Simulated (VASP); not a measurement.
Computed with PBE GGA, VASP's PBE PAW potentials (set 64) (plane waves; VASP 6.6.1).

A VASP calculation is set up with these files.

POSCAR:
```
KF
1
    0.0000000000     2.5893820000     2.5893820000
    2.5893820000     0.0000000000     2.5893820000
    2.5893820000     2.5893820000     0.0000000000
K F
1 1
Direct
  0.0000000000   0.0000000000   0.0000000000
  0.5000000000   0.5000000000   0.5000000000
```

File KPOINTS:
```
Automatic mesh
0
Gamma
11 11 11
0 0 0
```

INCAR:
```
LASPH = .TRUE.
GGA = PE
ENCUT = 400   # plane-wave cut-off (eV)
SYSTEM = KF
EDIFF = 1E-6   # SCF stop (eV)
ISIF = 2   # forces and stress, cell fixed
LWAVE = .FALSE.
ALGO = Normal
LREAL = .FALSE.
NELM = 100
LCHARG = .FALSE.
ISMEAR = 0
PREC = Accurate
SIGMA = 0.01
```

POTCAR, in this order: K_sv F (PBE.64 set). Program: vasp_std.

The run wrote:

**OSZICAR**
```
       N       E                     dE             d eps       ncg     rms          rms(c)
DAV:   1     0.989095028730E+02    0.98910E+02   -0.75417E+03  1352   0.108E+03
DAV:   2    -0.575176990201E+01   -0.10466E+03   -0.95671E+02  1740   0.303E+02
DAV:   3    -0.933572546056E+01   -0.35840E+01   -0.35656E+01  1744   0.530E+01
DAV:   4    -0.943067764139E+01   -0.94952E-01   -0.94908E-01  1932   0.770E+00
DAV:   5    -0.943255235467E+01   -0.18747E-02   -0.18747E-02  1768   0.971E-01    0.630E+00
DAV:   6    -0.825784562797E+01    0.11747E+01   -0.38643E+00  1464   0.186E+01    0.440E+00
DAV:   7    -0.823392123080E+01    0.23924E-01   -0.11054E-01  1784   0.301E+00    0.270E+00
DAV:   8    -0.823103464897E+01    0.28866E-02   -0.48313E-02  1448   0.258E+00    0.194E-01
DAV:   9    -0.823231634596E+01   -0.12817E-02   -0.63411E-03  1820   0.655E-01    0.120E-01
DAV:  10    -0.823287233204E+01   -0.55599E-03   -0.99723E-04  1468   0.326E-01    0.517E-02
DAV:  11    -0.823293897521E+01   -0.66643E-04   -0.34301E-04  1480   0.159E-01    0.179E-02
DAV:  12    -0.823293274321E+01    0.62320E-05   -0.52271E-05  1708   0.640E-02    0.653E-03
DAV:  13    -0.823293230575E+01    0.43746E-06   -0.48450E-06  1508   0.222E-02
   1 F= -.82329323E+01 E0= -.82329323E+01  d E =-.838611E-23
```

**OUTCAR**
```
------------------------ aborting loop because EDIFF is reached ----------------------------------------
  FORCE on cell =-STRESS in cart. coord.  units (eV):
  Direction    XX          YY          ZZ          XY          YZ          ZX
  --------------------------------------------------------------------------------------
  Total        0.1199851      0.1199851      0.1199851      0.0000000      0.0000000     -0.0000000
  in kB        5.5362994      5.5362994      5.5362994      0.0000000      0.0000000     -0.0000000
  external PRESSURE =       5.5362994 kB  Pullay stress =       0.0000000 kB
  volume of cell :       34.72
      direct lattice vectors                 reciprocal lattice vectors
     0.000000000  2.589382000  2.589382000    -0.193096268  0.193096268  0.193096268
     2.589382000  0.000000000  2.589382000     0.193096268 -0.193096268  0.193096268
     2.589382000  2.589382000  0.000000000     0.193096268  0.193096268 -0.193096268
  FREE ENERGIE OF THE ION-ELECTRON SYSTEM (eV)
  ---------------------------------------------------
  free  energy   TOTEN  =        -8.2329323058 eV

  energy  without entropy=       -8.2329323058  energy(sigma->0) =       -8.23293231
```
(Selected blocks of OUTCAR.)

**OUTCAR**
```
 val. band max:       -2.5503260240   @ k =   0.0000   0.0000   0.0000

 cond. band min:       4.1573777938   @ k =   0.0000   0.0000   0.0000


 Fermi energy:        -2.4856313478

 k-point     1 :       0.0000    0.0000    0.0000
  band No.  band energies     occupation
      1     -28.4283      2.00000
      2     -21.2429      2.00000
      3     -11.5955      2.00000
      4     -11.5955      2.00000
      5     -11.5955      2.00000
      6      -2.5503      2.00000
      7      -2.5503      2.00000
      8      -2.5503      2.00000
      9       4.1574      0.00000
     10       8.4017      0.00000
     11       8.4017      0.00000
     12       8.4018      0.00000

 k-point     2 :       0.0909    0.0000    0.0000
  band No.  band energies     occupation
      1     -28.4170      2.00000
      2     -21.2583      2.00000
      3     -11.6222      2.00000
      4     -11.5989      2.00000
      5     -11.5989      2.00000
      6      -2.6418      2.00000
      7      -2.5895      2.00000
      8      -2.5895      2.00000
      9       4.4108      0.00000
     10       8.2559      0.00000
     11       8.5264      0.00000
     12       8.5264      0.00000

 k-point     3 :       0.1818    0.0000    0.0000
  band No.  band energies     occupation
      1     -28.3860      2.00000
      2     -21.2904      2.00000
      3     -11.6932      2.00000
      4     -11.6078      2.00000
      5     -11.6078      2.00000
      6      -2.8607      2.00000
      7      -2.6849      2.00000
      8      -2.6849      2.00000
      9       5.0955      0.00000
     10       7.9805      0.00000
     11       8.8704      0.00000
     12       8.8704      0.00000

 k-point     4 :       0.2727    0.0000    0.0000
  band No.  band energies     occupation
      1     -28.3449      2.00000
      2     -21.3300      2.00000
      3     -11.7852      2.00000
      4     -11.6193      2.00000
      5     -11.6193      2.00000
      6      -3.1129      2.00000
...
```

At this cut-off the stress carries a Pulay error, which pulls relaxed volumes low.

The structure is rocksalt KF from a computed database's entry, with the cell rescaled: it is smaller than KF's equilibrium cell, so the bands are those of a compressed crystal, and the small pressure printed doesn't mean that the cell is near equilibrium. The cell was not relaxed at this level.
